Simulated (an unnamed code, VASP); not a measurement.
## InGe2: VASP beside the unnamed code

Aim: how closely do two programs agree when they are given the same cell, functional and k mesh? The cell is generated by rule, not measured, and may not be a known phase. The cell is taken from a series of runs on this material, whose earlier steps may have relaxed, scaled, displaced or heated it; both programs get it as it stands.

Main program and level: unnamed code; plane waves, with VASP 6.6.1 beside it; PBE.

**1. The structure**

Symmetry: P6/mmm, No. 191, hexagonal system. Conventional cell: a = 3.478 Å, b = 3.478 Å, c = 3.678 Å, α = 90.00°, β = 90.00°, γ = 120.00°. In has 12 Ge at 2.72 Å nearest. Nearest to Ge lie 3 Ge at 2.01 Å and 6 In at 2.72 Å. Farther neighbours are not listed.

Coordinates:

```xyz
3
Lattice="3.4784 0.0000 0.0000 -1.7392 3.0124 0.0000 0.0000 0.0000 3.6780" Properties=species:S:1:pos:R:3 pbc="T T T"
In    0.0000    0.0000    0.0000
Ge    0.0000    2.0082    1.8390
Ge    1.7392    1.0041    1.8390
```

**2. VASP: single point, PBE, pair 1**

A single point takes one fixed geometry, so differences don't come from the geometry; what else differs is listed under the comparison.

Lines of VASP's logs that name or quote its potential files are left out.

Contents of INCAR:

```
SYSTEM = InGe2
PREC = Accurate
ENCUT = 500
EDIFF = 1E-06
NELM = 120
ISMEAR = 0
SIGMA = 0.1
LREAL = .FALSE.
ALGO = Normal
GGA = PE
NBANDS = 26
LORBIT = 11
LWAVE = .FALSE.
LCHARG = .FALSE.
ISIF = 2
LASPH = .TRUE.
GGA_COMPAT = .FALSE.
KPAR = 2
```

Contents of POSCAR:

```
InGe2
1.0
    3.4783700000      0.0000000000      0.0000000000
   -1.7391900000      3.0123600000      0.0000000000
    0.0000000000      0.0000000000      3.6779500000
In Ge
1 2
Direct
    0.0000000000      0.0000000000      0.0000000000
    0.3333333333      0.6666666667      0.5000000000
    0.6666666667      0.3333333333      0.5000000000
```

Contents of KPOINTS:

```
Automatic mesh
0
Gamma
6 6 6
0 0 0
```

PAW data sets: In_d and Ge_d (PBE family, release 64).

The run is started by

```console
mpirun -np 2 vasp_std
```

Numbers of over 12 decimals in the logs are rounded to 6 here.

What it wrote:

```text
[banner, memory and clock lines left out]
running    2 mpi-ranks, on    1 nodes
 distrk:  each k-point on    1 cores,    2 groups
 distr:  one band on    1 cores,    1 groups

 POSCAR found type information on POSCAR InGe
 POSCAR found :  2 types and       3 ions
 LDA part: xc-table for (Slater+PW92), standard interpolation
 POSCAR, INCAR and KPOINTS ok, starting setup
 FFT: planning ... GRIDC
 FFT: planning ... GRID_SOFT
 FFT: planning ... GRID
 WAVECAR not read
 entering main loop
       N       E                     dE             d eps       ncg     rms          rms(c)
DAV:   1     0.308046661188E+03    0.30805E+03   -0.19360E+04  1754   0.435E+03
DAV:   2     0.371061443210E+02   -0.27094E+03   -0.26637E+03  1456   0.626E+02
DAV:   3    -0.129560241716E+01   -0.38402E+02   -0.38098E+02  1592   0.185E+02
DAV:   4    -0.266440297652E+01   -0.13688E+01   -0.13523E+01  1716   0.396E+01
DAV:   5    -0.270584860242E+01   -0.41446E-01   -0.41426E-01  2154   0.613E+00    0.943E+00
DAV:   6    -0.221831834762E+01    0.48753E+00   -0.55673E-01  1960   0.155E+01    0.526E+00
DAV:   7    -0.204616420363E+01    0.17215E+00   -0.34209E-01  2262   0.807E+00    0.706E-01
DAV:   8    -0.203942086040E+01    0.67433E-02   -0.55703E-02  2130   0.349E+00    0.253E-01
DAV:   9    -0.203884453117E+01    0.57633E-03   -0.32828E-03  1738   0.430E-01    0.152E-01
DAV:  10    -0.203879470314E+01    0.49828E-04   -0.23111E-04  2128   0.287E-01    0.603E-02
DAV:  11    -0.203880151952E+01   -0.68164E-05   -0.68426E-05  1850   0.147E-01    0.189E-02
DAV:  12    -0.203879539191E+01    0.61276E-05   -0.19769E-05  1638   0.673E-02    0.775E-03
DAV:  13    -0.203879592747E+01   -0.53555E-06   -0.15772E-06  1080   0.118E-02
   1 F= -.20387959E+01 E0= -.20374710E+01  d E =-.264983E-02
```

Parts of OUTCAR (step 2):

```text
ion  position               nearest neighbor table
   1  0.000  0.000  0.000-   3 2.72   3 2.72   2 2.72   2 2.72   2 2.72   3 2.72   2 2.72   3 2.72
                             3 2.72   3 2.72   2 2.72   2 2.72
   2  0.333  0.667  0.500-   3 2.01   3 2.01   3 2.01   1 2.72   1 2.72   1 2.72   1 2.72   1 2.72
                             1 2.72
   3  0.667  0.333  0.500-   2 2.01   2 2.01   2 2.01   1 2.72   1 2.72   1 2.72   1 2.72   1 2.72
                             1 2.72

  LATTYP: Found a hexagonal cell.
 ALAT       =     3.4783700000
 C/A-ratio  =     1.0573774498

 Subroutine GETGRP returns: Found 24 space group operations
 (whereof 24 operations were pure point group operations)

The static configuration has the point symmetry D_6h.

 Found     28 irreducible k-points:

   k-points           NKPTS =     28   k-points in BZ     NKDIM =     28   number of bands    NBANDS=     26

   dimension x,y,z NGX =    28 NGY =   28 NGZ =   28
   dimension x,y,z NGXF=    56 NGYF=   56 NGZF=   56

   ENCUT  =  500.0 eV  36.75 Ry    6.06 a.u.   6.34  6.34  6.71*2*pi/ulx,y,z

   NELECT =      41.0000    total number of electrons

 k-points in reciprocal lattice and weights: Automatic mesh
   0.00000000  0.00000000  0.00000000       0.005
   0.16666667  0.00000000  0.00000000       0.028
   0.33333333 -0.00000000  0.00000000       0.028
   0.50000000  0.00000000  0.00000000       0.014
   0.16666667  0.16666667  0.00000000       0.028
   0.33333333  0.16666667  0.00000000       0.056
   0.33333333  0.33333333  0.00000000       0.009
   0.00000000  0.00000000  0.16666667       0.009
   0.16666667  0.00000000  0.16666667       0.056
[...]
0.33333333  0.16666667  0.50000000       0.056
   0.33333333  0.33333333  0.50000000       0.009

 average (electrostatic) potential at core
       1 -87.5495       2 -66.3946       3 -66.3946

 E-fermi :  14.8777

 k-point     1 :       0.0000    0.0000    0.0000
  band No.  band energies     occupation
    ...
     18      11.5732      2.00000
     19      11.7469      2.00000
     20      11.7469      2.00000
     21      14.6023      1.99990
     22      14.6023      1.99990
     23      15.1696      0.00004
     24      19.3395      0.00000
     25      22.7785      0.00000
     26      25.2229      0.00000

 k-point     2 :       0.1667    0.0000    0.0000
  band No.  band energies     occupation
    ...
     17       8.4366      2.00000
     18       8.7120      2.00000
     19      10.1563      2.00000
     20      11.7507      2.00000
     21      14.1430      2.00000
     22      16.9579      0.00000
     23      17.8861      0.00000
     24      19.9832      0.00000
     25      21.9565      0.00000
     26      23.6146      0.00000

 k-point     3 :       0.3333   -0.0000    0.0000
  band No.  band energies     occupation
    ...
     17       4.4769      2.00000
     18       8.5347      2.00000
     19      10.5416      2.00000
     20      11.9471      2.00000
     21      14.1154      2.00000
     22      16.4849      0.00000
     23      18.4995      0.00000
     24      20.6633      0.00000
     25      21.5122      0.00000
     26      23.1553      0.00000

  Total       40.4206286     40.4207149     21.2463949     -0.0000671      0.0000000      0.0000000
  in kB     1680.4483789   1680.4519673    883.2982337     -0.0027893      0.0000000      0.0000000
  external PRESSURE =    1414.7328600 kB  Pullay stress =       0.0000000 kB

  energy-cutoff  :      500.00
  volume of cell :       38.54
      direct lattice vectors                 reciprocal lattice vectors
     3.478370000  0.000000000  0.000000000     0.287490980  0.165983295  0.000000000
    -1.739190000  3.012360000  0.000000000     0.000000000  0.331965635  0.000000000
     0.000000000  0.000000000  3.677950000     0.000000000  0.000000000  0.271890591

 POSITION                                       TOTAL-FORCE (eV/Angst)
 -----------------------------------------------------------------------------------
      0.00000      0.00000      0.00000         0.000000      0.000000      0.000000
     -0.00000      2.00824      1.83898         0.000000      0.000000     -0.000000
      1.73918      1.00412      1.83898        -0.000000     -0.000000      0.000000
 -----------------------------------------------------------------------------------
    total drift:                               -0.000000      0.000000     -0.000000

  FREE ENERGIE OF THE ION-ELECTRON SYSTEM (eV)
  ---------------------------------------------------
  free  energy   TOTEN  =        -2.0387959275 eV

  energy  without entropy=       -2.0361460952  energy(sigma->0) =       -2.03747101

 total charge
# of ion       s       p       d       tot
------------------------------------------
    1        1.055   0.874   9.983  11.912
    2        1.244   1.797  10.311  13.352
    3        1.244   1.797  10.311  13.352
--------------------------------------------------
tot          3.542   4.469  30.604  38.616

[... 3 further parts left out ...]
```

The run ends at a pressure of 141.47 GPa.

**3. The unnamed code: single point, PBE, pair 1**

The unnamed code runs on its NC files.

The same cell, functional, mesh and smearing now go to the unnamed code, which takes its cutoff from its data sets.

Contents of input.yaml:

```yaml
crystal:
  lattice:
    - [3.47837, 0.0, 0.0]
    - [-1.73919, 3.01236, 0.0]
    - [0.0, 0.0, 3.67795]
  atoms:
    - { symbol: In, position: [0.0, 0.0, 0.0] }
    - { symbol: Ge, position: [0.3333333333, 0.6666666667, 0.5] }
    - { symbol: Ge, position: [0.6666666667, 0.3333333333, 0.5] }
kpoints:
  mp_grid: { grid: [6, 6, 6] }
hamiltonian:
  xc: pbe
  pseudopotentials: { kind: nc }
scf:
  occupations: { method: gaussian, width: 0.1 }
output:
  forces: true
  stress: true
  eigenvalues: true
```

The run is started by

```console
dft run input.yaml --threads 8 --pin off --max-ram 14336MiB --backend cpu --events-out ev --progress --plain --runs-dir out
```

What it wrote:

```text
Engine: dft, aarch64-unknown-linux-gnu
Pseudopotentials: kind: nc
Pseudopotential: In, nc, valence charge 13, recommended cutoff 952.398519 eV (normal), In.nc.paw
Pseudopotential: Ge, nc, valence charge 14, recommended cutoff 1061.244064 eV (normal), Ge.nc.paw
Functional definition: PBE
  parameter kappa = 0.804
  parameter beta = 0.066725
  exchange = pbe_x(kappa = kappa, mu = beta*pi^2/3)
  correlation = pbe_c(beta = beta)
Crystal: 3 atoms, lattice volume = 38.538 Å³
Basis set: ecut = 1061.244064 eV, 3091 PW (Γ), exchange–correlation on 80×80×80 points (8 copies of the dense FFT grid, shifted against one another)
Bands: 25, of which v1, the nominal top of the filled ones, is band 21 counted from 1 (20 counted from 0)
Symmetry: 24 space group operations
Space group: P6/mmm (ITA 191), of the structure as read, at distance tolerance 3.4e-5 Å
k-points: 28 of 216
Non-local potential: In, projectors of the file, l = 0: 2, l = 1: 2, l = 2: 2, l = 3: 1
Non-local potential: Ge, projectors of the file, l = 0: 2, l = 1: 2, l = 2: 2
Initial density: superposition of atomic densities (chi_scale 0.1, normalization cell, long waves kept (reshape's long-wave potential 0.00 eV rms))
Initial wavefunctions: pseudopotential atomic-orbital guess
Functional: x = pbe(κ = 0.804, μ = 0.219515), c = pbe(β = 0.066725)
SCF iter   1: F=—  HF=-6659.506358 eV  |F-HF|=—  |Δ(HF+E_count)|=         —  Δρ=5.24e-2  dr2=6.89e-1  ethr=3.10e-3  ⟨swp⟩=6.3  Hψ=3203  notcnv=0
preconditioner: auto → Resta (q_TF=auto, 2.757 Å⁻¹)  ε∞=3.9  [insulator: Δε(μ)=0.326 eV  Ē_g=22.684 eV  σ=0.100 eV  W_gap=0.81  n_scr=20 (ndim 8)  ℏωp=38.3 eV  f_vac=0.000  D(μ)=0.58/eV (n_scr^D=0)  ε∞_Penn≈3.9]
SCF iter   2: F=—  HF=-6659.291853 eV  |F-HF|=—  |Δ(HF+E_count)|=   2.15e-1  Δρ=2.61e-2  dr2=1.83e-1  ethr=1.68e-3  ⟨swp⟩=2.0  Hψ=1035  notcnv=0  defer=8
SCF iter   3: F=—  HF=-6659.232299 eV  |F-HF|=—  |Δ(HF+E_count)|=   5.96e-2  Δρ=4.12e-3  dr2=2.04e-3  ethr=4.46e-4  ⟨swp⟩=2.0  Hψ=1384  notcnv=0  defer=8
SCF iter   4: F=—  HF=-6659.232173 eV  |F-HF|=—  |Δ(HF+E_count)|=   1.25e-4  Δρ=7.10e-4  dr2=8.99e-5  ethr=4.98e-6  ⟨swp⟩=2.1  Hψ=1326  notcnv=0  defer=7
SCF iter   5: F=—  HF=-6659.232155 eV  |F-HF|=—  |Δ(HF+E_count)|=   1.87e-5  Δρ=1.89e-4  dr2=5.83e-6  ethr=2.19e-7  ⟨swp⟩=2.5  Hψ=1347  notcnv=0  defer=7
SCF iter   6: F=-6659.232155 eV  HF=-6659.232155 eV  |F-HF|=3.58e-9  |Δ(HF+E_count)|=   1.24e-7  Δρ=1.28e-5  dr2=3.82e-8  ethr=2.44e-10  ⟨swp⟩=10.9  Hψ=5719  notcnv=0
SCF 1 converged in 6 iterations: F = -6659.232155 eV  dr2 = 3.82e-8
SCF converged after 6 iterations
Free energy (F): -6659.232155 eV
Harris-Foulkes:  -6659.232155 eV  (|F-HF|=3.58e-9)
Internal energy: -6659.229453 eV  (E = F + TS)
E sigma→0 (E₀):  -6659.230804 eV
Entropy (-TS):   -0.002702 eV (-0.901 meV/atom)
Fermi energy:    22.232689 eV
--- Per-component energies (eV) ---
  E_band       = 128.663958
  E_kinetic    = 4815.208886
  E_local      = -4096.086339  (includes V_loc(G=0)·N_el)
  E_nonlocal   = -2267.266972
  E_hartree    = 1403.193569
  E_xc         = -1749.366134
  E_vxc        = -1129.574770  (∫ρ·V_xc dr)
  E_ewald      = -4764.912463
  E_smearing   = -0.002702  (= −TS)
  E_closure    = -0.000000  (closes the sum)
  Σ components = -6659.232155   (vs F -6659.232155, Δ=0.00e0)
--- Forces (eV/Å), atoms counted from 1 ---
  atom   1  In     0.00000000    -0.00000000     0.00000000
  atom   2  Ge    -0.00000000    -0.00000000     0.00000000
  atom   3  Ge     0.00000000     0.00000000     0.00000000
  max |Σ_I F_I| component: 1.85e-17 eV/Å
--- Stress (GPa, compression-positive) ---
      166.676587       0.000000       0.000000
        0.000000     166.676587       0.000000
        0.000000       0.000000      87.981319
  P = ⅓ Tr σ = 140.4448 GPa (1404.448 kbar)
--- Band table (eV; the first three rows and the last of 28) ---
  k-point 0: bands = [... 17 lower, 18.9315, 19.0960, 19.0960, 21.9410, 21.9410, 22.5085, 26.6859, 30.1366]
  k-point 1: bands = [... 17 lower, 19.0969, 19.0969, 21.5384, 22.3575, 22.3575, 22.7661, 26.6999, 28.9619]
  k-point 2: bands = [... 17 lower, 19.0987, 19.0987, 23.5050, 23.5050, 23.5174, 25.3660, 26.9573, 27.0818]
  k-point 27: bands = [... 17 lower, 12.2461, 16.0341, 16.0341, 16.8355, 27.4182, 28.6502, 28.6502, 32.7283]
```

Elapsed: 0.66 s, on 8 threads of Arm Neoverse V2, shared host; peak memory 0.44 GiB.

The column dr2 measures how far the density is from self-consistency, as an energy; F and HF (Harris–Foulkes) agree once it is small.

The run ends at a pressure of 140.44 GPa.

**4. Side by side**

Known differences besides the potentials themselves: the cutoff is 1061.24 eV in the unnamed code and 500 eV in VASP. Total energies have different zeros and are not compared.

The two programs side by side:

| quantity | unnamed code | VASP | difference |
| --- | --- | --- | --- |
| pressure (GPa) | 140.44 | 141.47 | -1.03 |

**5. The unnamed code: single point, PBE, pair 2**

With cell and atoms fixed, the geometry can't cause a difference; cores, projectors, grids and the points listed under the comparison can. The cell compared in this pair holds 72.68 Å³, against 38.54 Å³ for the pair before.

The cell is taken from a series of runs on this material, whose earlier steps may have relaxed, scaled, displaced or heated it; both programs get it as it stands.

input.yaml, the sections that differ from step 3:

```yaml
crystal:
  lattice:
    - [4.4813099044, 3.7191e-06, 0.0]
    - [-2.240658173, 3.8809263599, 0.0]
    - [0.0, 0.0, 4.1789659809]
  atoms:
    - { symbol: In, position: [0.0, 0.0, 0.0] }
    - { symbol: Ge, position: [0.3333333333, 0.6666666667, 0.5] }
    - { symbol: Ge, position: [0.6666666667, 0.3333333333, 0.5] }
kpoints:
  mp_grid: { grid: [12, 12, 12] }
scf:
  occupations: { method: methfessel_paxton, width: 0.2 }
# hamiltonian, output: as in step 3
```

What it wrote:

```text
[...]
Crystal: 3 atoms, lattice volume = 72.679 Å³
Basis set: ecut = 1061.244064 eV, 5705 PW (Γ), exchange–correlation on 96×96×90 points (8 copies of the dense FFT grid, shifted against one another)
Bands: 25, of which v1, the nominal top of the filled ones, is band 21 counted from 1 (20 counted from 0)
Symmetry: 24 space group operations
[...]
k-points: 133 of 1728
[...]
--- Band table (eV; the first three rows and the last of 133) ---
  k-point 0: bands = [... 17 lower, 6.8160, 7.6038, 7.7910, 7.7910, 9.9845, 9.9845, 13.5931, 14.4167]
  k-point 1: bands = [... 17 lower, 6.1672, 7.8068, 7.8068, 8.2798, 10.0518, 10.0518, 13.7801, 14.2142]
  k-point 2: bands = [... 17 lower, 6.2378, 7.8508, 7.8508, 9.1610, 10.2519, 10.2519, 13.7261, 14.2970]
  k-point 132: bands = [... 17 lower, 4.9284, 5.6827, 7.0028, 7.0028, 12.8486, 12.8486, 13.1184, 15.8740]
[key lines of the parts left out:]
SCF converged after 8 iterations
Free energy (F): -6667.993522 eV
Fermi energy:    9.671784 eV
P = ⅓ Tr σ = -0.0019 GPa (-0.019 kbar)
```

Wall time 4.3 s (8 threads of Arm Neoverse V2, shared host); peak memory 0.97 GiB.

The run ends at a pressure of 0.00 GPa.

**6. VASP: single point, PBE, pair 2**

The same cell, functional, mesh and smearing now go to VASP, with its own data sets.

INCAR, as its differences from that of step 2:

```diff
@@ -5,4 +5,4 @@
 NELM = 120
-ISMEAR = 0
-SIGMA = 0.1
+ISMEAR = 1
+SIGMA = 0.2
 LREAL = .FALSE.
```

Contents of POSCAR:

```
InGe2
1.0
    4.4813099044      0.0000037191      0.0000000000
   -2.2406581730      3.8809263599      0.0000000000
    0.0000000000      0.0000000000      4.1789659809
In Ge
1 2
Direct
    0.0000000000      0.0000000000      0.0000000000
    0.3333333333      0.6666666667      0.5000000000
    0.6666666667      0.3333333333      0.5000000000
```

Contents of KPOINTS:

```
Automatic mesh
0
Gamma
12 12 12
0 0 0
```

The run is started by

```console
mpirun -np 2 vasp_std
```

What it wrote:

```text
[... set-up lines as in an earlier step ...]
 entering main loop
       N       E                     dE             d eps       ncg     rms          rms(c)
DAV:   1     0.326207102459E+03    0.32621E+03   -0.20301E+04  7426   0.356E+03
DAV:   2     0.381909912921E+02   -0.28802E+03   -0.28402E+03  6940   0.647E+02
DAV:   3    -0.889921424811E+01   -0.47090E+02   -0.46664E+02  8014   0.193E+02
DAV:   4    -0.108933381071E+02   -0.19941E+01   -0.19846E+01  8012   0.452E+01
[...]
DAV:   9    -0.108122794552E+02    0.17966E-04   -0.57442E-04  8714   0.237E-01    0.898E-02
DAV:  10    -0.108122808953E+02   -0.14401E-05   -0.76106E-05  8822   0.882E-02    0.195E-02
DAV:  11    -0.108122815050E+02   -0.60969E-06   -0.97892E-06  8892   0.412E-02
   1 F= -.10812282E+02 E0= -.10812158E+02  d E =-.371937E-03
```

[end of part 1 of 2]

[Lines on the potential files, build, host, timing and source positions are cut from VASP's logs without a mark.]

[Logs are printed without paths, hosts, clocks, repeated set-up lines and the standing remarks that a program may print on its own settings, such as how far it seeks lower states.]

[Hosts, paths, dates, database ids (printed as entryN), source tags and the programs' standing remarks are cut or masked in the printed files.]

[VASP runs that did not converge can be left out without a line of their own.]
